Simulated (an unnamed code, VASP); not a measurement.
## Cross-check of PtS2 between VASP and the unnamed code

One calculation is typed for both programs; each brings its own data sets. How far apart do they land? The cell is taken from a series of runs on this material, whose earlier steps may have relaxed, scaled, displaced or heated it; both programs get it as it stands.

Calculated with the unnamed code; plane waves, with VASP 6.6.1 beside it; PBE with D3(BJ).

## (1) Starting point

The cell holds 6 atoms: 2 Pt and 4 S. Cell: a = 3.560 Å, b = 3.560 Å, c = 38.680 Å, α = 90.0°, β = 90.0°, γ = 120.0°. Vacuum lies along c.

## (2) the unnamed code: zone-centre phonons, PBE with D3(BJ)

The unnamed code runs on its PAW soft_1 files.

Second derivatives magnify differences that forces hide, and they need a tight electronic threshold.

input.yaml reads:

```yaml
crystal:
  lattice:
    - [3.5602063152, 0.0, 0.0]
    - [-1.7801031576, 3.0832291116, 0.0]
    - [0.0, 0.0, 38.67999328]
  atoms:
    - { symbol: Pt, position: [0.0, 0.0, 0.2415776845] }
    - { symbol: S, position: [0.3333333333, 0.6666666667, 0.2728581619] }
    - { symbol: S, position: [0.6666666667, 0.3333333333, 0.2094874413] }
    - { symbol: Pt, position: [0.0, 0.0, 0.3644203526] }
    - { symbol: S, position: [0.3333333333, 0.6666666667, 0.3965105957] }
    - { symbol: S, position: [0.6666666667, 0.3333333333, 0.3331398752] }
  periodic: [true, true, false]
kpoints:
  mp_grid: { grid: [9, 9, 1] }
hamiltonian:
  xc: pbe
  dispersion: d3bj
  pseudopotentials: { kind: paw, paw: { folder: soft_1 } }
scf:
  occupations: { method: fixed }
output:
  eigenvalues: true
phonons:
  method: dfpt
```

On the command line:

```sh
dft run input.yaml --threads 8 --pin off --max-ram 20480MiB --backend cpu --events-out ev --progress --plain --runs-dir out
```

Numbers of over 12 decimals in the logs are rounded to 6 here.

The program printed:

```text
Warning: crystal.symmetry: narrowed to the stabiliser of the run's FFT grids — unitary ops 12 → 6. A phonons.method: dfpt run fills in the rows of the dynamical matrix that it does not solve by its symmetry operations, which is exact only for operations that map its FFT grids onto themselves: filled in by any other, the frequencies could depend on the order in which like atoms are typed, or, by more than the grids' own error, on where the crystal sits among the grids' points. Excluded: 6 operations. The run can therefore solve more perturbations, solve them on more k-points, or both, and cost more. [rest of the remark cut]
Engine: dft, aarch64-unknown-linux-gnu
Pseudopotentials: kind: paw
Pseudopotential: Pt, paw, valence charge 18, recommended cutoff 420 eV (normal), soft_1/Pt.paw
Pseudopotential: S, paw, valence charge 6, recommended cutoff 420 eV (normal), soft_1/S.paw
Functional definition: PBE
  parameter kappa = 0.804
  parameter beta = 0.066725
  exchange = pbe_x(kappa = kappa, mu = beta*pi^2/3)
  correlation = pbe_c(beta = beta)
Crystal: 6 atoms, lattice volume = 424.588 Å³
Basis set: ecut = 420 eV, 8187 PW (Γ), exchange–correlation on 48×48×540 points (8 copies of the dense FFT grid, shifted against one another)
Bands: 36, of which v1, the nominal top of the filled ones, is band 30 counted from 1 (29 counted from 0)
Symmetry: 12 space group operations
k-points: 25 of 81 (irreducible under 2 space group operations, time reversal used)
Non-local potential: Pt, projectors of the file, l = 0: 3, l = 1: 2, l = 2: 2, l = 3: 1
Non-local potential: S, projectors of the file, l = 0: 2, l = 1: 2, l = 2: 1
PAW form: soft (Blöchl's): semilocal exchange-correlation on the pseudo side does not see the compensation charge
PAW one-centre angular grid: Pt, 590 points (default); XC on 64 Gauss nodes
PAW one-centre angular grid: S, 110 points (default); XC on 64 Gauss nodes
Initial density: superposition of atomic densities (neutral atoms: chi_scale 0, normalization atom)
Initial wavefunctions: pseudopotential atomic-orbital guess
Functional: x = pbe(κ = 0.804, μ = 0.219515), c = pbe(β = 0.066725)
SCF iter   1: F=—  HF=-28664.493960 eV  |F-HF|=—  |Δ(HF+E_count)|=         —  Δρ=5.15e-2  dr2=1.38e1  ethr=3.10e-3  ⟨swp⟩=7.7  Hψ=5136  notcnv=0  defer=87
preconditioner: auto → Resta (q_TF=auto, 1.969 Å⁻¹)  ε∞=2.9  [insulator: Δε(μ)=1.437 eV  Ē_g=8.628 eV  n_scr=24 (ndim 8)  ℏωp=12.0 eV  f_vac=0.721  ε∞_Penn≈2.9  vacuum switching on, ρ_ref=5.4e-3 e/Å³]
SCF iter   2: F=—  HF=-28662.854316 eV  |F-HF|=—  |Δ(HF+E_count)|=    1.64e0  Δρ=2.66e-2  dr2=5.07e0  ethr=3.10e-3  ⟨swp⟩=4.6  Hψ=2873  notcnv=0  defer=88
SCF iter   3: F=—  HF=-28661.885921 eV  |F-HF|=—  |Δ(HF+E_count)|=   9.68e-1  Δρ=1.09e-2  dr2=1.83e-1  ethr=3.10e-3  ⟨swp⟩=4.2  Hψ=2224  notcnv=0  defer=88
SCF iter   4: F=—  HF=-28661.994010 eV  |F-HF|=—  |Δ(HF+E_count)|=   1.08e-1  Δρ=6.18e-3  dr2=1.06e0  ethr=3.04e-4  ⟨swp⟩=4.2  Hψ=2258  notcnv=0  defer=98
SCF iter   5: F=—  HF=-28661.894618 eV  |F-HF|=—  |Δ(HF+E_count)|=   9.94e-2  Δρ=2.02e-3  dr2=2.29e-2  ethr=3.04e-4  ⟨swp⟩=4.2  Hψ=1525  notcnv=0  defer=99
SCF iter   6: F=—  HF=-28661.892197 eV  |F-HF|=—  |Δ(HF+E_count)|=   2.42e-3  Δρ=5.76e-4  dr2=2.54e-3  ethr=3.82e-5  ⟨swp⟩=3.9  Hψ=2236  notcnv=0  defer=100
SCF iter   7: F=—  HF=-28661.891889 eV  |F-HF|=—  |Δ(HF+E_count)|=   3.08e-4  Δρ=2.34e-4  dr2=3.97e-4  ethr=4.24e-6  ⟨swp⟩=2.9  Hψ=1772  notcnv=0  defer=100
SCF iter   8: F=—  HF=-28661.891822 eV  |F-HF|=—  |Δ(HF+E_count)|=   6.73e-5  Δρ=3.09e-5  dr2=6.20e-6  ethr=6.62e-7  ⟨swp⟩=3.1  Hψ=1845  notcnv=0  defer=100
SCF iter   9: F=—  HF=-28661.891832 eV  |F-HF|=—  |Δ(HF+E_count)|=   9.80e-6  Δρ=5.30e-6  dr2=1.45e-7  ethr=1.03e-8  ⟨swp⟩=4.1  Hψ=2442  notcnv=0  defer=99
SCF iter  10: F=—  HF=-28661.891892 eV  |F-HF|=—  |Δ(HF+E_count)|=   5.97e-5  Δρ=1.54e-6  dr2=1.87e-8  ethr=2.42e-10  ⟨swp⟩=3.5  Hψ=2080  notcnv=0  defer=96
SCF iter  11: F=—  HF=-28661.891892 eV  |F-HF|=—  |Δ(HF+E_count)|=   1.55e-9  Δρ=2.13e-7  dr2=1.98e-10  ethr=3.12e-11  ⟨swp⟩=3.0  Hψ=1837  notcnv=0  defer=96
SCF iter  12: F=-28661.891892 eV  HF=-28661.891892 eV  |F-HF|=8.73e-11  |Δ(HF+E_count)|=  1.38e-10  Δρ=5.75e-8  dr2=2.85e-11  ethr=1.00e-12  ⟨swp⟩=33.9  Hψ=11294  notcnv=0
SCF 1 converged in 12 iterations: F = -28661.891892 eV  dr2 = 2.85e-11
  greatest PAW one-centre occupation: 1.000 electrons in one spin orbital (limit 2), on the Pt atom at site 3 (counted from 0), in its partial waves of l = 0
DFPT response loops at Γ: preconditioner auto → none (the input reference at scf.mixing.eps_inf says where Resta's filter doesn't serve); β = 0.50; Broyden in place of MSR1
SCF converged after 12 iterations
Free energy (F): -28661.891892 eV
Harris-Foulkes:  -28661.891892 eV  (|F-HF|=8.73e-11)
Internal energy: -28661.891892 eV  (E = F + TS)
E sigma→0 (E₀):  -28661.891892 eV
Fermi energy:    -5.513277 eV
--- Per-component energies (eV) ---
  E_band       = -1619.994110
  E_kinetic    = 1611.942062
  E_local      = -205311.199547  (includes V_loc(G=0)·N_el)
  E_nonlocal   = 543.871260
  E_hartree    = 101540.361840
  E_xc         = -819.307830
  E_vxc        = -872.435435  (∫ρ·V_xc dr)
  E_paw        = -21400.844168  (= ΣΔE_a)
  E_vpaw       = -672.897498  (= ΣTr[D̂ρ^β])
  E_aug_tail   = 0.002235  (compensation charges beyond the density's cutoff)
  E_ewald      = 95175.413059
  E_disp       = -2.130804  (pairwise vdW)
  E_smearing   = -0.000000  (= −TS)
  E_closure    = -0.000000  (closes the sum)
  Σ components = -28661.891892   (vs F -28661.891892, Δ=0.00e0)
--- Band table (eV; the first three rows and the last of 25) ---
  k-point 0: bands = [... 26 lower, -6.8553, -6.6206, -6.6206, -5.7802, -3.4515, -3.4515, -2.9772, -2.9772, ... 2 higher]
  k-point 1: bands = [... 26 lower, -6.7035, -6.5548, -6.4988, -5.5133, -3.9908, -3.6666, -3.6503, -3.1329, ... 2 higher]
  k-point 2: bands = [... 26 lower, -6.8615, -6.6246, -6.5311, -6.0187, -4.6340, -4.0050, -3.9194, -3.3348, ... 2 higher]
  k-point 24: bands = [... 26 lower, -7.5914, -7.4643, -6.7981, -6.2904, -4.5824, -4.1638, -3.8525, -3.5997, ... 2 higher]
--- Phonons (Γ-DFPT): 12 representative perturbations + reference, on 25 of 81 k-points (Σ response iterations 55) ---
  ASR residual: 1.105e-4 → 0.000e0 eV/Å²; symmetrization residual: 4.179e-5 eV/Å²
  The last average, over the group as it would stand without the narrowing to the FFT grids, took up to 9.800e-6 eV/Å² of the zone centre's force constants
  pairwise dispersion correction: d3bj (s6 = 1.0, s8 = 0.7875, a1 = 0.4289, a2_bohr = 4.4407), with the weights of each atom's references fixed at the reference crystal's, and the forces and stress that the weights' published response gives there kept as a pressure on the atom's counted neighbours (hamiltonian.dispersion)
  ASR residual per site (eV/Å²): 2.25e-5 6.48e-5 1.10e-4 2.80e-5 1.06e-4 7.42e-5
  Γ frequencies (cm⁻¹): 0.00 0.00 0.00 32.54 33.92 33.92 287.54 287.54 289.32 289.32 312.05 312.05 318.60 320.61 330.61 335.55 335.55 339.66
  non-analytic LO–TO correction: not included (Born effective charges unavailable; polar crystals: no LO–TO splitting at Γ)
```

Wall time 92 s (8 threads of Arm Neoverse V1, shared host); peak memory 2 GiB.

(Continued in part 2 of 3.)

[Lines on the potential files, build, host, timing and source positions are cut from VASP's logs without a mark.]

[Logs are printed without paths, hosts, clocks, repeated set-up lines and the standing remarks that a program may print on its own settings, such as how far it seeks lower states.]

[Hosts, paths, dates, database ids (printed as entryN), source tags and the programs' standing remarks are cut or masked in the printed files.]

[VASP runs that did not converge can be left out without a line of their own.]
